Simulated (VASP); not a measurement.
The cell holds one Sc (hcp) (1 0 -1 0) slab, with vacuum along c, ions free to move until forces fall under 0.03 eV/Å, no reconstruction beyond this cell, dipole correction on.

Given:

```xyz
10
Lattice="3.3175 0.0000 0.0000 0.0000 5.1593 0.0000 0.0000 0.0000 29.3995" Properties=species:S:1:pos:R:3 pbc="T T T"
Sc     1.6588     2.5797     9.5303
Sc     0.0000     0.0000     8.5236
Sc     0.0000     2.5797    12.2870
Sc     1.6588     0.0000    11.2671
Sc     1.6588     2.5797    15.1829
Sc     0.0000     0.0000    14.2167
Sc     0.0000     2.5797    18.1324
Sc     1.6588     0.0000    17.1125
Sc     1.6588     2.5797    20.8760
Sc     0.0000     0.0000    19.8692
```

All values below come from PBE GGA, VASP's PBE PAW potentials (set 64) (plane waves; VASP). Settings: 400 eV cut-off, 8×6×1 Γ-centred mesh, first-order Methfessel-Paxton smearing of 0.10 eV, potentials Sc_sv.

```json
{
 "surface_energy": "75 meV/Å²",
 "work_function": "3.55 eV",
 "band gap (on the k-mesh)": "none (metal, semimetal or under 0.01 eV)"
}
```

The cell is a thin slab with vacuum, built from Sc (hcp): (100) face.
